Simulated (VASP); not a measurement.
These are AM05 GGA, VASP's PBE PAW potentials (set 64) (plane waves; VASP 6.6.1) values and carry that method's errors.

Input for VASP

File POSCAR:
```
NiSb
1
    1.9533658850    -3.3833291188     0.0000000000
    1.9533658850     3.3833291188     0.0000000000
   -0.0000000000    -0.0000000000     5.0740166138
Ni Sb
2 2
Direct
  0.0000000000   1.0000000000   0.5000000000
  0.0000000000   1.0000000000   1.0000000000
  0.3333330000   0.6666670000   0.2500000000
  0.6666670000   0.3333330000   0.7500000000
```

**KPOINTS**
```
k-points along high-symmetry lines
10
Line-mode
Reciprocal
  0.000000   0.000000   0.000000 ! GAMMA
 -0.000000   0.500000   0.000000 ! M

 -0.000000   0.500000   0.000000 ! M
 -0.333333   0.666667   0.000000 ! K

 -0.333333   0.666667   0.000000 ! K
  0.000000   0.000000   0.000000 ! GAMMA

  0.000000   0.000000   0.000000 ! GAMMA
  0.000000   0.000000   0.500000 ! A

  0.000000   0.000000   0.500000 ! A
 -0.000000   0.500000   0.500000 ! L

 -0.000000   0.500000   0.500000 ! L
 -0.333333   0.666667   0.500000 ! H

 -0.333333   0.666667   0.500000 ! H
  0.000000   0.000000   0.500000 ! A

 -0.000000   0.500000   0.500000 ! L
 -0.000000   0.500000   0.000000 ! M

 -0.333333   0.666667   0.500000 ! H
 -0.333333   0.666667   0.000000 ! K
```

**INCAR**
```
LMAXMIX = 4   ! l cut-off of mixed one-centre charges
LWAVE = .FALSE.
EDIFF = 1E-7
LREAL = .FALSE.   ! projection in real space or not
LASPH = .TRUE.   ! aspherical one-centre terms
SYSTEM = NiSb
PREC = Accurate
ISMEAR = 0   ! Gaussian
GGA = AM
LCHARG = .FALSE.
LORBIT = 11   ! lm-projected
ALGO = Normal   ! blocked Davidson
NELM = 100   ! most electronic steps
SIGMA = 0.05   ! width (eV)
ENCUT = 520
ICHARG = 11   ! fixed density
```

POTCAR, in this order: Ni Sb (PBE.64 set). Program: vasp_std. Read from the step before: CHGCAR.

What VASP printed:

### OUTCAR
```
 ion  position               nearest neighbor table
   1  0.000  0.000  0.500-   2 2.54   2 2.54   4 2.59   3 2.59   4 2.59   3 2.59   4 2.59   3 2.59
  LATTYP: Found a hexagonal cell.
 ALAT       =     3.9067319087
 C/A-ratio  =     1.2987880234
 Subroutine PRICEL returns:
 Original cell was already a primitive cell.
 Subroutine GETGRP returns: Found 24 space group operations
The static configuration has the point symmetry D_3d.
 The point group associated with its full space group is D_6h.
The dynamic configuration has the point symmetry D_3d.
 Subroutine INISYM returns: Found 24 space group operations
   k-points           NKPTS =     90   k-points in BZ     NKDIM =     90   number of bands    NBANDS=     19
   number of dos      NEDOS =    301   number of ions     NIONS =      4
   total plane-waves  NPLWV =  36000
   dimension x,y,z NGX =    30 NGY =   30 NGZ =   40
   dimension x,y,z NGXF=    60 NGYF=   60 NGZF=   80
   ions per type =               2   2
   PREC   = accura    normal or accurate (medium, high low for compatibility)
   ISTART =      0    job   : 0-new  1-cont  2-samecut
   ICHARG =     11    charge: 1-file 2-atom 10-const
   ISPIN  =      1    spin polarized calculation?
   LNONCOLLINEAR =      F non collinear calculations
   LSORBIT =      F    spin-orbit coupling
   INIWAV =      1    electr: 0-lowe 1-rand  2-diag
   ENCUT  =  520.0 eV  38.22 Ry    6.18 a.u.   7.26  7.26  9.43*2*pi/ulx,y,z
   NELM   =    100;   NELMIN=  2; NELMDL= -5     # of ELM steps
   EDIFF  = 0.1E-06   stopping-criterion for ELM
   LREAL  =      F    real-space projection
   NLSPLINE    = F    spline interpolate recip. space projectors
   LMAXMIX     =    4 max onsite mixed and CHGCAR
   VOSKOWN=      0    Vosko Wilk Nusair interpolation
   EDIFFG = 0.1E-05   stopping-criterion for IOM
   NSW    =      0    number of steps for IOM
   NBLOCK =      1;   KBLOCK =      1    inner block; outer block
   IBRION =     -1    ionic relax: 0-MD 1-quasi-New 2-CG
   NFREE  =      0    steps in history (QN), initial steepest desc. (CG)
   ISIF   =      2    stress and relaxation
   ISYM   =      2    0-nonsym 1-usesym 2-fastsym
   TEIN   =    0.0    initial temperature
...
```

OSZICAR:
```
       N       E                     dE             d eps       ncg     rms          rms(c)
DAV:   1     0.166193828617E+03    0.16619E+03   -0.12895E+04  3420   0.165E+03
DAV:   2    -0.126204405798E+02   -0.17881E+03   -0.17391E+03  3462   0.325E+02
DAV:   3    -0.210382909164E+02   -0.84179E+01   -0.81537E+01  3947   0.860E+01
DAV:   4    -0.212402675393E+02   -0.20198E+00   -0.20064E+00  3813   0.121E+01
DAV:   5    -0.212465703703E+02   -0.63028E-02   -0.62991E-02  4359   0.225E+00
DAV:   6    -0.212467909004E+02   -0.22053E-03   -0.22051E-03  4378   0.343E-01
DAV:   7    -0.212467950372E+02   -0.41369E-05   -0.41365E-05  4479   0.413E-02
DAV:   8    -0.212467952112E+02   -0.17397E-06   -0.17416E-06  3147   0.544E-03
DAV:   9    -0.212467952129E+02   -0.16762E-08   -0.20477E-08  2336   0.117E-03
   1 F= -.21246795E+02 E0= -.21245158E+02  d E =-.327525E-02
```

OUTCAR:
```
 val. band max:       10.4815724772   @ k =  -0.0741   0.1481   0.5000

 cond. band min:      10.4937619839   @ k =   0.0000   0.3333   0.0000



 k-point     1 :       0.0000    0.0000    0.0000
  band No.  band energies     occupation
      1      -2.9680      2.00000
      2       1.7653      2.00000
      3       3.8229      2.00000
      4       6.1466      2.00000
      5       6.1466      2.00000
      6       6.9218      2.00000
      7       7.5394      2.00000
      8       7.5394      2.00000
      9       8.0141      2.00000
     10       8.0141      2.00000
     11       8.8356      2.00000
     12       8.8356      2.00000
     13      10.1923      2.00000
     14      10.8015      0.00000
     15      10.8016      0.00000
     16      12.7326      0.00000
     17      12.7326      0.00000
     18      13.2962      0.00000
     19      14.3859      0.00000

 k-point     2 :       0.0000    0.0556    0.0000
  band No.  band energies     occupation
      1      -2.9283      2.00000
      2       1.7627      2.00000
      3       3.8675      2.00000
      4       6.1391      2.00000
      5       6.1553      2.00000
      6       6.9091      2.00000
      7       7.5082      2.00000
      8       7.5226      2.00000
      9       7.9898      2.00000
     10       8.0215      2.00000
     11       8.8333      2.00000
     12       8.8359      2.00000
     13      10.1796      2.00000
     14      10.4592      1.65980
     15      10.6399      0.00003
     16      12.4051      0.00000
     17      12.8853      0.00000
     18      13.8610      0.00000
     19      14.3209      0.00000

 k-point     3 :       0.0000    0.1111    0.0000
  band No.  band energies     occupation
      1      -2.8096      2.00000
      2       1.7519      2.00000
      3       4.0004      2.00000
      4       6.1091      2.00000
      5       6.1810      2.00000
      6       6.8615      2.00000
      7       7.4173      2.00000
      8       7.4752      2.00000
...
```

The density is held fixed in this step, so its total energy and stress have no physical meaning. Unless said otherwise, spin-orbit coupling is left out, though it shifts the bands of the heavy elements here.

The compound is NiSb in the NiAs type structure. It was relaxed first. The run is not spin-polarised, so no magnetic state was tried. It gives a metal: bands cross the Fermi level, and the "val. band max" and "cond. band min" in the log are only the filled and empty states nearest to it on this path, not the edges of a gap.
